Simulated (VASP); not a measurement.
# GaF3 (Fm-3m) in VASP: further runs, part 2 of 2

VASP 6.6.1. Earlier steps stand in the parts before.

**5. Single point, PBE, collinear spin**

The input, INCAR:

```
SYSTEM = GaF3
PREC     = Accurate       ! precision mode
ENCUT    = 600            ! plane-wave cutoff, eV
EDIFF    = 1E-6           ! SCF threshold, eV
ISMEAR   = 0              ! smearing method
SIGMA    = 0.1            ! smearing width, eV
LREAL    = .FALSE.        ! projectors in reciprocal space
LASPH    = .TRUE.         ! aspherical terms in the spheres
NELM     = 200            ! most SCF steps
ALGO     = Normal         ! electronic algorithm
ISIF     = 2              ! what is computed and relaxed
LWAVE    = .FALSE.        ! write WAVECAR
LCHARG   = .TRUE.         ! write CHGCAR
ISPIN    = 2              ! spin polarisation
MAGMOM   = 0 1 1 1        ! initial moments
LORBIT   = 11             ! projections on sites
GGA      = PE             ! functional
LELF     = .TRUE.         ! ELF
LVHAR    = .TRUE.       
NBANDS   = 29             ! bands
GGA_COMPAT= .FALSE.
```

The input, KPOINTS:

```
regular mesh
0
G
  6 6 6
  0 0 0
```

The input, POSCAR:

```
GaF3
1.0
    0.0000000000      2.6364338201      2.6364338201
    2.6364338201      0.0000000000      2.6364338201
    2.6364338201      2.6364338201      0.0000000000
Ga F
1 3
Direct
    0.5000000000      0.5000000000      0.5000000000
    0.2500000000      0.2500000000      0.2500000000
    0.7500000000      0.7500000000      0.7500000000
    0.0000000000      0.0000000000      0.0000000000
```

Potentials or basis: VASP PAW PBE potentials, release 64 (Ga_d, F).

Started as:

```bash
> cat potpaw_PBE.64/Ga_d/POTCAR potpaw_PBE.64/F/POTCAR > POTCAR
> mpirun -np 1 vasp_std > vasp.out
```

OUTCAR:

```text
SYSTEM = GaF3
   PREC = Accurate
   ENCUT = 600
   EDIFF = 1E-6
   ISMEAR = 0
   LREAL = .FALSE.
   LASPH = .TRUE.
   NELM = 200
   ISIF = 2
   ISPIN = 2
   LORBIT = 11
   GGA = PE

 ion  position               nearest neighbor table
   1  0.500  0.500  0.500-   2 2.28   2 2.28   2 2.28   3 2.28   3 2.28   3 2.28   3 2.28   2 2.28

   2  0.250  0.250  0.250-   1 2.28   1 2.28   1 2.28   1 2.28
   3  0.750  0.750  0.750-   1 2.28   1 2.28   1 2.28   1 2.28
   4  0.000  0.000  0.000-

  LATTYP: Found a face centered cubic cell.
 ALAT       =     5.2728676402

  Lattice vectors:

 A1 = (   0.0000000000,   2.6364338201,   2.6364338201)
 A2 = (   2.6364338201,   0.0000000000,   2.6364338201)
 A3 = (   2.6364338201,   2.6364338201,   0.0000000000)

Analysis of symmetry for initial positions (statically):
=====================================================================
 Subroutine PRICEL returns:
 Original cell was already a primitive cell.

 Routine SETGRP: Setting up the symmetry group for a
[... 1219 lines left out ...]
  Direction    XX          YY          ZZ          XY          YZ          ZX
  --------------------------------------------------------------------------------------
  -------------------------------------------------------------------------------------
  Total       -0.0495160     -0.0495160     -0.0495160      0.0000000      0.0000000     -0.0000000
  in kB       -2.1645883     -2.1645883     -2.1645883      0.0000000      0.0000000     -0.0000000
  external PRESSURE =      -2.1645883 kB  Pullay stress =       0.0000000 kB

 VOLUME and BASIS-vectors are now :
 -----------------------------------------------------------------------------
  energy-cutoff  :      600.00
  volume of cell :       36.65
      direct lattice vectors                 reciprocal lattice vectors
     0.000000000  2.636433820  2.636433820    -0.189650124  0.189650124  0.189650124
     2.636433820  0.000000000  2.636433820     0.189650124 -0.189650124  0.189650124
     2.636433820  2.636433820  0.000000000     0.189650124  0.189650124 -0.189650124

 POSITION                                       TOTAL-FORCE (eV/Angst)
 -----------------------------------------------------------------------------------
      2.63643      2.63643      2.63643        -0.000000     -0.000000      0.000000
      1.31822      1.31822      1.31822        -0.000000     -0.000000      0.000000
      3.95465      3.95465      3.95465         0.000000      0.000000     -0.000000
      0.00000      0.00000      0.00000        -0.000000     -0.000000      0.000000
 -----------------------------------------------------------------------------------
    total drift:                                0.000000     -0.000000      0.000000

  FREE ENERGIE OF THE ION-ELECTRON SYSTEM (eV)
  ---------------------------------------------------
  free  energy   TOTEN  =       -14.2694126626 eV

  energy  without entropy=      -14.2680798720  energy(sigma->0) =      -14.26874627

 total charge

# of ion       s       p       d       tot
------------------------------------------
    1        0.568   0.327  10.045  10.940
    2        1.753   4.290   0.000   6.042
    3        1.753   4.290   0.000   6.042
    4        1.748   4.334   0.000   6.082
--------------------------------------------------
tot          5.822  13.240  10.045  29.107

 magnetization (x)

# of ion       s       p       d       tot
------------------------------------------
    1       -0.000  -0.000  -0.000  -0.000
    2       -0.000  -0.000   0.000  -0.000
    3       -0.000  -0.000   0.000  -0.000
    4       -0.000  -0.000   0.000  -0.000
--------------------------------------------------
tot         -0.000  -0.000  -0.000  -0.000
```

stdout:

```text
POSCAR found type information on POSCAR GaF
 POSCAR found :  2 types and       4 ions
 scaLAPACK will be used
 LDA part: xc-table for (Slater+PW92), standard interpolation
 POSCAR, INCAR and KPOINTS ok, starting setup
 FFT: planning ... GRIDC
 FFT: planning ... GRID_SOFT
 FFT: planning ... GRID
 WAVECAR not read
 entering main loop
```

It took 23 s on 1 thread of Intel Xeon 6975P-C (Granite Rapids), shared host; peak memory 0.19 GiB.

Results:

```yaml
Free_energy: -14.2694 eV
Pressure: -0.2 GPa
Band_gap_on_the_k_mesh: zero (filled and empty bands overlap)
Net_moment: 0.00 μB per cell
Valence_electrons_inside_the_program's_atomic_spheres: Ga 10.94; F 6.04, 6.08 (each value once)
```

**6. The runs side by side**

```tsv
task	spin	cell	gap on the mesh (eV)	pressure (GPa)
single point	off	a = 3.728 Å, angles 60.0°, 4 atoms	none	-0.3
single point	off	a = 4.178 Å, angles 60.0°, 4 atoms	none	-19.5
relaxation of cell and atoms	off	relaxed from a = 4.178 Å, angles 60.0°, 4 atoms	none	0.3
single point	collinear	a = 3.728 Å, angles 60.0°, 4 atoms	none	-0.2
```

Alike in all rows: level PBE; potentials or basis VASP PAW PBE potentials, release 64 (Ga_d, F); k mesh 6 × 6 × 6; cutoff (eV) 600; smearing gaussian 0.1 eV.

Absolute energies hang on the potentials; compare differences alone.
